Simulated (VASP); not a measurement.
OSZICAR of a VASP run on AlNi:

**OSZICAR**
```
       N       E                     dE             d eps       ncg     rms          rms(c)
DAV:   1    -0.977292360860E+02   -0.97729E+02   -0.86844E-05  2887   0.236E-01    0.532E-02
DAV:   2    -0.977296616797E+02   -0.42559E-03   -0.18319E-03  2943   0.114E+00    0.224E-01
DAV:   3    -0.977292223311E+02    0.43935E-03   -0.11343E-03  2944   0.930E-01    0.146E-02
DAV:   4    -0.977292190967E+02    0.32344E-05   -0.47464E-05  2550   0.777E-02    0.328E-03
DAV:   5    -0.977292104587E+02    0.86380E-05   -0.30621E-06  1489   0.206E-02    0.116E-03
DAV:   6    -0.977292109211E+02   -0.46237E-06   -0.14606E-06  1279   0.102E-02
   1 F= -.97729211E+02 E0= -.97728090E+02  d E =-.336423E-02
```

Problem. Which electronic solver shows in the log?

Solution. It is blocked Davidson (ALGO = Normal, or the opening steps of other solvers). The INCAR had ALGO = Normal.

Problem. How was spin treated?

Solution. Without spin polarisation: there is no mag entry.

Problem. Can the final energy be trusted as converged?

Solution. The calculation finished and met its thresholds. It stopped with EDIFF = 1E-6, NELM = 100 (r2SCAN meta-GGA, plane waves, VASP's PBE PAW potentials (set 64)). This is a single-point run with the atoms held fixed, so the log shows electronic convergence only, not a relaxed geometry.

The cell is a thin slab with vacuum, built from NiAl (CsCl type): (110) face. The run is not spin-polarised, so no magnetic state was tried.
